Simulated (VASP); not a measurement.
# HfTeSe4 (P-6m2) in VASP: settings compared

HfTeSe4 is run at these levels: PBE, LDA+U; tasks: relaxation of cell and atoms, single point.

Program: VASP 6.6.1. These are calculated values, not measurements. Logs are shortened: lines on timing, memory, paths and dates and some standing lists are left out, and cuts for length are marked.

### 1 The cell of the first run

It takes space group P-6m2 (No. 187, hexagonal). The conventional cell has a = 7.105 Å, b = 7.105 Å, c = 5.171 Å, α = 90.00°, β = 90.00°, γ = 120.00°. Within 3.3 Å of Hf (site symmetry -6m2) lie 5 Se at 2.52 to 2.59 Å. Te (site symmetry -6m2) has 12 Se at 3.58 to 4.85 Å and 3 Hf at 4.10 Å within 4.9 Å. Se (site symmetry -6m2) has 2 Hf at 2.59 Å within 3.4 Å. Se (site symmetry mm2) has 1 Hf at 2.52 Å and 2 Se at 2.75 Å within 3.3 Å.

The cell was generated, and may not be a known phase.

### 2 Relaxation of cell and atoms, PBE

The input, INCAR:

```
ALGO     = Normal         # electronic algorithm
EDIFF    = 1E-7           # SCF threshold, eV
EDIFFG   = -0.01          # ionic threshold
ENCUT    = 500            # plane-wave cutoff, eV
GGA      = PE             # functional
GGA_COMPAT= False        
IBRION   = 2              # ionic algorithm
ISIF     = 3              # what is computed and relaxed
ISMEAR   = 0              # smearing method
LASPH    = True           # aspherical terms in the spheres
LCHARG   = False          # write CHGCAR
LREAL    = False          # projectors in reciprocal space
LWAVE    = False          # write WAVECAR
NELM     = 120            # most SCF steps
NELMIN   = 4            
NSW      = 100            # ionic steps
PREC     = Accurate       # precision mode
SIGMA    = 0.1            # smearing width, eV
```

The input, KPOINTS:

```
k-points
0
Gamma
  6 6 8
```

The input, POSCAR:

```
HfTeSe4
1.0
    7.1050410705      0.0000000000      0.0000000000
   -3.5525205352      6.1531460620      0.0000000000
    0.0000000000      0.0000000000      5.1714628222
Hf Te Se
1 1 4
Direct
    0.6666666667      0.3333333333      0.0000000000
    0.3333333333      0.6666666667      0.0000000000
    0.6666666667      0.3333333333      0.5000000000
    0.8710756601      0.1289243399      0.0000000000
    0.8710756601      0.7421513203      0.0000000000
    0.2578486797      0.1289243399      0.0000000000
```

Potentials or basis: VASP PAW PBE potentials, release 64 (Hf_pv, Te, Se).

Command:

```
$ cat potpaw_PBE.64/Hf_pv/POTCAR potpaw_PBE.64/Te/POTCAR potpaw_PBE.64/Se/POTCAR > POTCAR
$ mpirun -np 1 vasp_std > vasp.out
```

OUTCAR:

```text
EDIFF = 1E-7
   EDIFFG = -0.01
   ENCUT = 500
   GGA = PE
   IBRION = 2
   ISIF = 3
   ISMEAR = 0
   LASPH = True
   LREAL = False
   NELM = 120
   NELMIN = 4
   NSW = 100
   PREC = Accurate

 ion  position               nearest neighbor table
   1  0.667  0.333  0.000-   4 2.52   5 2.52   6 2.52   3 2.59   3 2.59
   2  0.333  0.667  0.000-
   3  0.667  0.333  0.500-   1 2.59   1 2.59
   4  0.871  0.129  0.000-   1 2.52   5 2.75   6 2.75
   5  0.871  0.742  0.000-   1 2.52   4 2.75   6 2.75
   6  0.258  0.129  0.000-   1 2.52   4 2.75   5 2.75

  LATTYP: Found a hexagonal cell.
 ALAT       =     7.1050410705
 C/A-ratio  =     0.7278582588

  Lattice vectors:

 A1 = (   7.1050410705,   0.0000000000,   0.0000000000)
 A2 = (  -3.5525205352,   6.1531460620,   0.0000000000)
 A3 = (   0.0000000000,   0.0000000000,   5.1714628222)

Analysis of symmetry for initial positions (statically):
=====================================================================
 Subroutine PRICEL returns:
 Original cell was already a primitive cell.

 Routine SETGRP: Setting up the symmetry group for a
 hexagonal supercell.

 Subroutine GETGRP returns: Found 12 space group operations
 (whereof 12 operations were pure point group operations)
 out of a pool of 24 trial point group operations.

The static configuration has the point symmetry D_3h.

Analysis of symmetry for dynamics (positions and initial velocities):
=====================================================================
 Subroutine PRICEL returns:
 Original cell was already a primitive cell.

 Routine SETGRP: Setting up the symmetry group for a
 hexagonal supercell.

 Subroutine GETGRP returns: Found 12 space group operations
 (whereof 12 operations were pure point group operations)
 out of a pool of 24 trial point group operations.

The dynamic configuration has the point symmetry D_3h.

 Subroutine INISYM returns: Found 12 space group operations
 (whereof 12 operations are pure point group operations),
 and found     1 'primitive' translations

----------------------------------------------------------------------------------------

                                     Primitive cell

  volume of cell :     226.0879

  direct lattice vectors                    reciprocal lattice vectors
     7.105041070  0.000000000  0.000000000     0.140745140  0.081259244  0.000000000
    -3.552520535  6.153146062  0.000000000     0.000000000  0.162518489  0.000000000
     0.000000000  0.000000000  5.171462822     0.000000000  0.000000000  0.193368885

  length of vectors
     7.105041070  7.105041070  5.171462822     0.162518489  0.162518489  0.193368885

  position of ions in fractional coordinates (direct lattice)
     0.666666667  0.333333333  0.000000000
     0.333333333  0.666666667  0.000000000
     0.666666667  0.333333333  0.500000000
     0.871075660  0.128924340  0.000000000
     0.871075660  0.742151320  0.000000000
     0.257848680  0.128924340  0.000000000

  ion indices of the primitive-cell ions
   primitive index   ion index
                 1           1
                 2           2
                 3           3
                 4           4
                 5           5
                 6           6

----------------------------------------------------------------------------------------

 KPOINTS: k-points

Automatic generation of k-mesh.
 Grid dimensions read from file:
 generate k-points for:    6    6    8

 Generating k-lattice:

  Cartesian coordinates                     Fractional coordinates (reciprocal lattice)
     0.023457523  0.013543207  0.000000000     0.166666667  0.000000000  0.000000000
     0.000000000  0.027086415  0.000000000     0.000000000  0.166666667  0.000000000
     0.000000000  0.000000000  0.024171111     0.000000000  0.000000000  0.125000000

  Length of vectors
     0.027086415  0.027086415  0.024171111

  Shift w.r.t. Gamma in fractional coordinates (k-lattice)
     0.000000000  0.000000000  0.000000000

 Subroutine IBZKPT returns following result:
 ===========================================

 Found     35 irreducible k-points:

 Following reciprocal coordinates:
            Coordinates               Weight
  0.000000  0.000000  0.000000      1.000000
  0.166667  0.000000  0.000000      6.000000
  0.333333  0.000000  0.000000      6.000000
  0.500000  0.000000  0.000000      3.000000
  0.166667  0.166667  0.000000      6.000000
  0.333333  0.166667  0.000000     12.000000
[... 16 lines left out ...]
  0.166667  0.000000  0.375000     12.000000
  0.333333  0.000000  0.375000     12.000000
 [... further k-points ...]
   k-points           NKPTS =     35   k-points in BZ     NKDIM =     35   number of bands    NBANDS=     24
   number of dos      NEDOS =    301   number of ions     NIONS =      6
   total plane-waves  NPLWV = 116640
   dimension x,y,z NGX =    54 NGY =   54 NGZ =   40
   dimension x,y,z NGXF=   108 NGYF=  108 NGZF=   80
   ions per type =               1   1   4
   NGX,Y,Z   is equivalent  to a cutoff of  12.64, 12.64, 12.86 a.u.
   NGXF,Y,Z  is equivalent  to a cutoff of  25.27, 25.27, 25.72 a.u.
 SYSTEM =  unknown system
   PREC   = accura    normal or accurate (medium, high low for compatibility)
   ISTART =      0    job   : 0-new  1-cont  2-samecut
   ICHARG =      2    charge: 1-file 2-atom 10-const
   ISPIN  =      1    spin polarized calculation?
   LNONCOLLINEAR =      F non collinear calculations
   LSORBIT =      F    spin-orbit coupling
   LASPH  =      T    aspherical Exc in radial PAW
   ENCUT  =  500.0 eV  36.75 Ry    6.06 a.u.  12.95 12.95  9.43*2*pi/ulx,y,z
   NELM   =    120;   NELMIN=  4; NELMDL= -5     # of ELM steps
   EDIFF  = 0.1E-06   stopping-criterion for ELM
   LREAL  =      F    real-space projection
   EDIFFG = -.1E-01   stopping-criterion for IOM
   NSW    =    100    number of steps for IOM
   IBRION =      2    ionic relax: 0-MD 1-quasi-New 2-CG
   NFREE  =      1    steps in history (QN), initial steepest desc. (CG)
   ISIF   =      3    stress and relaxation
   ISYM   =      2    0-nonsym 1-usesym 2-fastsym
   POTIM  = 0.5000    time-step for ionic-motion
   TEBEG  =    0.0;   TEEND  =   0.0 temperature during run
   PSTRESS=    0.0 pullay stress
   NELECT =      40.0000    total number of electrons
   NUPDOWN=      -1.0000    fix difference up-down
   EMIN   =  10.00;   EMAX   =-10.00  energy-range for DOS
   EFERMI =   0.00;   METHOD = LEGACY
   ISMEAR =     0;   SIGMA  =   0.10  broadening in eV -4-tet -1-fermi 0-gaus
   EFERMI_NEDOS =   21; number of points for ismear=-14 and -15
   IALGO  =     38    algorithm
   IMIX   =      4    mixing-type and parameters
     AMIX     =   0.40;   BMIX     =  1.00
     AMIX_MAG =   1.60;   BMIX_MAG =  1.00
  volume/ion in A,a.u.               =      37.68       254.29
  Fermi-wavevector in a.u.,A,eV,Ry     =   0.919043  1.736739 11.492021  0.844640
  Thomas-Fermi vector in A             =   2.044192
   LORBIT       =      0    0 simple, 1 ext, 2 COOP (PROOUT), +10 PAW based schemes
   GGA     = PE    functional components
   LHFCALC =     F    Hartree Fock is set to
   AEXX    =    0.0000 exact exchange contribution
   IVDW    =     0    specifies the selected vdW correction
   LEPSILON=     F    determine dielectric tensor
   LRPA    =     F    only Hartree local field effects (RPA)
 conjugate gradient relaxation of ions
 non-spin polarized calculation
 Gauss-broadening in eV      SIGMA  =   0.10
  energy-cutoff  :      500.00
  volume of cell :      226.09
 maximum number of plane-waves:      5775
 NGX is ok and might be reduce to    54
   NGX = 25   NGY = 25   NGZ = 19

--------------------------------------- Ionic step        1  -------------------------------------------

 number of electron      40.0000003 magnetization

 Free energy of the ion-electron system (eV)
  ---------------------------------------------------
  ext. energy  EPLUGINS =         0.00000000
  ---------------------------------------------------
  free energy    TOTEN  =       -26.21414486 eV

  energy without entropy =      -26.16454588  energy(sigma->0) =      -26.18934537

------------------------ aborting loop because EDIFF is reached ----------------------------------------

  FORCE on cell =-STRESS in cart. coord.  units (eV):
  Direction    XX          YY          ZZ          XY          YZ          ZX
  --------------------------------------------------------------------------------------
  -------------------------------------------------------------------------------------
  Total       -0.5062151     -0.5062151      0.2876080     -0.0000000     -0.0000000      0.0000000
  in kB       -3.5873059     -3.5873059      2.0381414     -0.0000000     -0.0000000      0.0000000
  external PRESSURE =      -1.7121568 kB  Pullay stress =       0.0000000 kB
[... 145 lines left out ...]
  energy  without entropy=      -26.1667512562  energy(sigma->0) =      -26.19154853

--------------------------------------- Ionic step        5  -------------------------------------------

 number of electron      39.9999999 magnetization

 Free energy of the ion-electron system (eV)
  ---------------------------------------------------
  ext. energy  EPLUGINS =         0.00000000
  ---------------------------------------------------
  free energy    TOTEN  =       -26.21634819 eV

  energy without entropy =      -26.16672282  energy(sigma->0) =      -26.19153551

 E-fermi :   0.6465     XC(G=0):  -7.6290

 val. band max:        0.6390704848   @ k =   0.1667   0.1667   0.1250
 cond. band min:       0.6500318638   @ k =   0.3333   0.1667   0.1250
 fundamental gap:      0.0109613790
 Fermi energy:         0.6465264971

 k-point     1 :       0.0000    0.0000    0.0000
  band No.  band energies     occupation
      1     -29.9164      2.00000
      2     -29.9164      2.00000
      3     -29.9065      2.00000
      4     -13.0509      2.00000
      5     -11.3961      2.00000
      6     -11.0725      2.00000
[... 637 lines left out ...]
     23       2.0381      0.00000
     24       3.8154      0.00000

 [... further k-points ...]

------------------------ aborting loop because EDIFF is reached ----------------------------------------

  FORCE on cell =-STRESS in cart. coord.  units (eV):
  Direction    XX          YY          ZZ          XY          YZ          ZX
  --------------------------------------------------------------------------------------
  -------------------------------------------------------------------------------------
  Total       -0.0142993     -0.0142993     -0.0365930     -0.0000000      0.0000000     -0.0000000
  in kB       -0.1016912     -0.1016912     -0.2602346     -0.0000000      0.0000000     -0.0000000
  external PRESSURE =      -0.1545390 kB  Pullay stress =       0.0000000 kB
[... 21 lines left out ...]
  FREE ENERGIE OF THE ION-ELECTRON SYSTEM (eV)
  ---------------------------------------------------
  free  energy   TOTEN  =       -26.2163481927 eV

  energy  without entropy=      -26.1667228188  energy(sigma->0) =      -26.19153551

 reached required accuracy - stopping structural energy minimisation
```

Run time: 13 min. Hardware: 1 thread of AMD EPYC 9755, shared host; peak memory 0.45 GiB.

Results:

```
Free energy                           : -26.2163 eV
Relaxed volume                        : 37.55 Å³/atom
Relaxed cell                          : a = 7.081 Å, b = 7.081 Å, c = 5.189 Å, α = 90.00°, β = 90.00°, γ = 120.00°
Space group after relaxing (to 0.1 Å) : P-6m2 (No. 187)
Energy gained by relaxing             : 0.4 meV/atom
Ionic steps                           : 5
Pressure after relaxing               : 0.0 GPa
Largest force after relaxing          : 0.009 eV/Å
Band gap on the k mesh                : zero (bands 20 and 21 overlap by 0.70 eV)
```

Forces in eV/Å, atoms in the order of the input:
```
Hf   0.000  0.000  0.000
Te   0.000  0.000  0.000
Se   0.000  0.000  0.000
Se   0.008 -0.005  0.000
Se   0.000  0.009  0.000
Se  -0.008 -0.005  0.000
```

The path:
```
step  energy change (eV)  largest force (eV/Å)  pressure (GPa)  volume (Å³)
   1              0.0000                0.0283           -0.17       226.09
   2             -0.0019                0.0507            0.10       224.77
   3             -0.0020                0.0355            0.05       225.02
   4             -0.0022                0.0125           -0.01       225.26
   5             -0.0022                0.0092           -0.02       225.29
```

Final structure:
```
Hf Te Se
1.0
     7.08065    0.00000    0.00000
    -3.54032    6.13202    0.00000
     0.00000    0.00000    5.18880
Hf Te Se
1 1 4
Direct
  0.66667 0.33333 0.00000
  0.33333 0.66667 0.00000
  0.66667 0.33333 0.50000
  0.87113 0.12887 0.00000
  0.87113 0.74226 0.00000
  0.25774 0.12887 0.00000
```

Caveat: spin-orbit coupling is left out, which moves the levels of the heavy elements.

### 3 Single point, LDA+U

This run uses another cell than the first one, of 37.60 Å³/atom.

The input, INCAR:

```
  PREC = Accurate
  ENCUT = 500
  EDIFF = 1E-6
  ISMEAR = 0
  SIGMA = 0.1
  LREAL = False
  LASPH = True
  NELM = 200
  ALGO = Normal
  ISIF = 2
  LWAVE = False
  LCHARG = False
  LMAXMIX = 4
  LDAU = True
  LDAUTYPE = 2
  LDAUL = 2 -1 -1
  LDAUU = 8 0 0
  LDAUJ = 0 0 0
  LDAUPRINT = 1
  GGA = CA
  NBANDS = 29
  GGA_COMPAT = False
```

The input, KPOINTS:

```
regular mesh
0
Gamma
  6 6 8
```

The input, POSCAR:

```
HfTeSe4
1.0
    7.0832775601      0.0000000000      0.0000000000
   -3.5416387800      6.1342983091      0.0000000000
    0.0000000000      0.0000000000      5.1914346828
Hf Te Se
1 1 4
Direct
    0.6666666667      0.3333333333      0.0000000000
    0.3333333333      0.6666666667      0.0000000000
    0.6666666667      0.3333333333      0.5000000000
    0.8712336881      0.1287663119      0.0000000000
    0.8712336881      0.7424673762      0.0000000000
    0.2575326238      0.1287663119      0.0000000000
```

Potentials or basis: VASP PAW LDA potentials, release 64 (Hf_pv, Te, Se).

Command:

```
$ cat potpaw_LDA.64/Hf_pv/POTCAR potpaw_LDA.64/Te/POTCAR potpaw_LDA.64/Se/POTCAR > POTCAR
$ mpirun -np 1 vasp_std > vasp.out
```

Run time: 4.6 min. Hardware: 1 thread of AMD EPYC 9755, shared host; peak memory 0.37 GiB.

It converged, with:

| Property | Result |
| --- | --- |
| Free energy | -24.5943 eV |
| Pressure | 0.1 GPa |
| Largest force | 0.997 eV/Å |
| Band gap on the k mesh | zero (bands 20 and 21 overlap by 0.51 eV) |

Forces on the atoms (eV/Å):
```
Hf   0.000  0.000  0.000
Te   0.000  0.000  0.000
Se   0.000  0.000  0.000
Se   0.864 -0.499  0.000
Se   0.000  0.997  0.000
Se  -0.864 -0.499  0.000
```

Stress tensor (GPa, compression positive):
```
0.02 0.00 0.00
0.00 0.02 0.00
0.00 0.00 0.26
```

Levels at points of the mesh, in eV from the Fermi level:
| k point | band 18 | band 19 | band 20 | band 21 | band 22 | band 23 |
| --- | --- | --- | --- | --- | --- | --- |
| (0.00, 0.00, 0.00) | -0.63 | -0.63 | 0.05 | 0.34 | 1.08 | 1.08 |
| (0.50, 0.00, 0.00) | -0.61 | -0.33 | -0.32 | -0.19 | 0.20 | 1.55 |
| (0.00, 0.00, 0.50) | -0.44 | 0.22 | 0.22 | 0.36 | 1.10 | 1.10 |
| (0.50, 0.00, 0.50) | -0.53 | -0.50 | -0.38 | -0.27 | 0.31 | 1.48 |

Eigenvalues of the final occupation matrices:
```tsv
site	spin	trace	eigenvalues
site 1 d	1	0.66	0.08 0.08 0.15 0.15 0.20
site 1 d	2	0.66	0.08 0.08 0.15 0.15 0.20
```

Caveat: spin-orbit coupling is left out, which moves the levels of the heavy elements; U without spin polarisation on a metal has little footing.
